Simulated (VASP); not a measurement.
Here is a VASP 6.6.1 calculation.

INCAR

```
ALGO     = Normal         # electronic algorithm
EDIFF    = 1E-6           # SCF threshold, eV
ENCUT    = 500            # plane-wave cutoff, eV
GGA      = PS             # functional
GGA_COMPAT= False        
ISIF     = 2              # what is computed and relaxed
ISMEAR   = 0              # smearing method
LASPH    = True           # aspherical terms in the spheres
LCHARG   = False          # write CHGCAR
LREAL    = False          # projectors in reciprocal space
LWAVE    = False          # write WAVECAR
NBANDS   = 28             # bands
NELM     = 120            # most SCF steps
PREC     = Accurate       # precision mode
SIGMA    = 0.05           # smearing width, eV
```

File KPOINTS:

```
k-points
0
Gamma
  4 4 4
```

POSCAR

```
RbSrCl3
1.0
    5.9800000000      0.0000000000      0.0000000000
    0.0000000000      5.9800000000      0.0000000000
    0.0000000000      0.0000000000      5.9800000000
Rb Sr Cl
1 1 3
Direct
    0.0000000000      0.0000000000      0.0000000000
    0.5000000000      0.5000000000      0.5000000000
    0.5000000000      0.5000000000      0.0000000000
    0.5000000000      0.0000000000      0.5000000000
    0.0000000000      0.5000000000      0.5000000000
```

Potentials or basis: VASP PAW PBE potentials, release 64 (Rb_sv, Sr_sv, Cl).

The run is started by

```sh
$ cat potpaw_PBE.64/Rb_sv/POTCAR potpaw_PBE.64/Sr_sv/POTCAR potpaw_PBE.64/Cl/POTCAR > POTCAR
$ mpirun -np 1 vasp_std > vasp.out
```

(1) Estimate the pressure.

(2) Estimate the band gap on the k mesh.

## Answers

(1) -2.8 GPa.

(2) 4.23 eV (least direct gap 4.45 eV).

Caveat: the PAW data sets were made with another functional, which shifts forces and pressure a little.

Time and hardware: the PBEsol single point behind this (5 atoms in its input) needed 98 s on one MPI rank of Intel Xeon (Emerald Rapids). The host was shared with other jobs, which can slow a run.
